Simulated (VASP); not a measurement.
Input:

```
Sr12Ti11O36
1.0
    7.89216     0.00000     0.00000
    0.00000     7.89216     0.00000
    0.00000     0.00000    11.83823
Sr Ti O
12 11 36
Direct
  0.99862   0.99889   0.00080
  0.01465   0.01476   0.34304
  0.01361   0.01513   0.65595
  0.99853   0.50231   0.00045
  0.01390   0.48627   0.34273
  0.01425   0.48460   0.65671
  0.50113   0.99879   0.00147
  0.48467   0.01542   0.34246
  0.48475   0.01369   0.65615
  0.50069   0.50215   0.00109
  0.48535   0.48499   0.34236
  0.48406   0.48527   0.65665
  0.25199   0.25637   0.16448
  0.24579   0.24906   0.83604
  0.25057   0.75852   0.16832
  0.24822   0.74780   0.50078
  0.24477   0.74749   0.83225
  0.75171   0.25899   0.17012
  0.74990   0.24867   0.50123
  0.74620   0.24900   0.83083
  0.75075   0.75912   0.17255
  0.74870   0.74764   0.50154
  0.74437   0.74912   0.82987
  0.24943   0.99383   0.15593
  0.99619   0.24505   0.15929
  0.24989   0.25087   0.99969
  0.24931   0.99307   0.50181
  0.98491   0.25013   0.49821
  0.25267   0.24568   0.31834
  0.25254   0.99699   0.84111
  0.99845   0.25116   0.84346
  0.24792   0.25288   0.68060
  0.24913   0.50199   0.15941
  0.99970   0.74356   0.16429
  0.25053   0.74962   0.99991
  0.25063   0.51079   0.49879
  0.99979   0.75130   0.49981
  0.24990   0.75254   0.33226
  0.25232   0.50374   0.84242
  0.00267   0.75084   0.83396
  0.25131   0.74748   0.66754
  0.74757   0.99539   0.16450
  0.50271   0.24515   0.15621
  0.74945   0.24936   0.99985
  0.75244   0.99892   0.49948
  0.51403   0.24903   0.50107
  0.74694   0.25035   0.33115
  0.75312   0.00019   0.83433
  0.50384   0.25124   0.84039
  0.75304   0.25024   0.66839
  0.74772   0.49725   0.16414
  0.49931   0.74342   0.16418
  0.75064   0.74986   0.99910
  0.74919   0.50241   0.49982
  0.50070   0.75464   0.49966
  0.75044   0.74910   0.33410
  0.75332   0.50073   0.83429
  0.50133   0.75068   0.83420
  0.74955   0.75026   0.66428
```
Cell charge +1.

Method: PBE GGA, VASP's PBE PAW potentials (set 64) (plane waves; VASP). Numerical set-up: PREC = Normal, LREAL = Auto, ISYM = 0, NELECT = 379.0, EDIFF = 1E-5, 400 eV cut-off, 1×1×1 Γ-centred mesh, Gaussian smearing of 0.050 eV, potentials Sr_sv Ti O. Starting moments (MAGMOM): 59*0.0508. The cell's moment is fixed (NUPDOWN = 3), which need not be the lowest spin state of this defect.

At this cut-off the stress carries a Pulay error, which pulls relaxed volumes low. The cell is charged, with a uniform compensating background. The supercell is sampled at Γ alone, which is coarse: total energies, pressure and levels can be off, energies of defects by several tenths of an eV.

**Question.** The ions are relaxed. Which structure does the run end with?

**Answer.** 
```
Sr12Ti11O36
1.0
    7.89216     0.00000     0.00000
    0.00000     7.89216     0.00000
    0.00000     0.00000    11.83823
Sr Ti O
12 11 36
Direct
  0.99252   0.99593   0.00650
  0.00499   0.01051   0.34611
  0.00965   0.00599   0.66540
  0.99329   0.49988   0.00545
  0.00162   0.49762   0.34374
  0.00899   0.49088   0.66229
  0.49681   0.98785   0.00519
  0.48151   0.00836   0.34483
  0.48702   0.00275   0.66964
  0.49448   0.50335   0.00650
  0.48152   0.49921   0.34445
  0.48472   0.49006   0.66954
  0.23882   0.25478   0.17640
  0.24562   0.24158   0.84541
  0.23772   0.75555   0.17633
  0.24815   0.74993   0.51068
  0.24183   0.74251   0.84328
  0.73376   0.25530   0.17649
  0.74687   0.24943   0.50436
  0.74425   0.24236   0.84144
  0.74159   0.75512   0.17928
  0.74877   0.75092   0.51040
  0.74249   0.74105   0.84042
  0.26888   0.99694   0.16158
  0.99996   0.24200   0.18005
  0.21348   0.25132   0.99908
  0.25063   0.99077   0.50311
  0.97750   0.25537   0.49216
  0.27498   0.24970   0.32670
  0.27916   0.00169   0.83703
  0.00983   0.25565   0.80831
  0.22535   0.25167   0.67793
  0.26784   0.49762   0.16166
  0.00629   0.74239   0.14983
  0.26202   0.75059   0.99785
  0.25401   0.51209   0.50301
  0.99829   0.75181   0.49282
  0.24029   0.74984   0.33045
  0.27791   0.50324   0.83626
  0.00889   0.75937   0.82536
  0.25285   0.75159   0.66713
  0.76469   0.99821   0.15970
  0.50612   0.24300   0.13439
  0.78081   0.25186   0.99305
  0.73990   0.00000   0.48388
  0.49285   0.24815   0.52278
  0.70678   0.25403   0.33007
  0.77187   0.00399   0.82581
  0.50669   0.25557   0.83417
  0.73464   0.24805   0.66126
  0.76635   0.49521   0.15854
  0.50678   0.74130   0.16349
  0.74685   0.74846   0.99457
  0.73556   0.50377   0.49002
  0.49968   0.75482   0.48624
  0.76704   0.74606   0.32946
  0.77308   0.50179   0.82165
  0.51028   0.75715   0.81898
  0.75472   0.75784   0.66135
```
Cell charge +1. The cell keeps the imposed 3.00 μB, on the first 30 sites 0.00 0.00 0.00 0.00 0.00 0.00 0.00 0.00 -0.01 0.00 0.00 -0.01 -0.02 0.02 -0.02 0.00 -0.02 -0.03 -0.07 -0.03 -0.03 -0.05 -0.02 0.07 0.08 0.00 0.42 0.21 0.07 0.07 μB.

**Question.** How much energy does the relaxation gain?

**Answer.** The energy (σ→0) changes by -32.6 meV/atom, in 106 ionic steps. The first 25 of them:

```
step  E(σ→0) (eV)  max force (eV/Å)  pressure (GPa)  volume (Å³)
----  -----------  ----------------  --------------  -----------
1       -453.1237             0.984           -2.70       737.36
2       -453.4546             0.805           -2.41       737.36
3       -453.4814             0.872           -2.23       737.36
4       -453.6828             0.797           -2.04       737.36
5       -453.7514             0.922           -1.73       737.36
6       -453.9758             0.909           -2.08       737.36
7       -454.0114             0.974           -2.19       737.36
8       -454.2087             0.575           -2.38       737.36
9       -454.2483             0.874           -2.41       737.36
10      -454.4215             0.629           -2.23       737.36
11      -454.4460             0.887           -2.07       737.36
12      -454.5613             0.682           -2.09       737.36
13      -454.5615             0.655           -2.10       737.36
14      -454.6475             0.624           -2.12       737.36
15      -454.6564             0.813           -2.10       737.36
16      -454.7136             0.342           -2.08       737.36
17      -454.7177             0.480           -2.06       737.36
18      -454.7583             0.273           -2.12       737.36
19      -454.7729             0.530           -2.16       737.36
20      -454.8073             0.243           -2.18       737.36
21      -454.8096             0.393           -2.18       737.36
22      -454.8390             0.239           -2.22       737.36
23      -454.8408             0.297           -2.22       737.36
24      -454.8630             0.214           -2.27       737.36
25      -454.8641             0.366           -2.29       737.36
```

The cell is a supercell with a defect, built from SrTiO3 (cubic perovskite, the ideal cubic form; the compound distorts at low or room temperature): vac_Ti, charge +1.
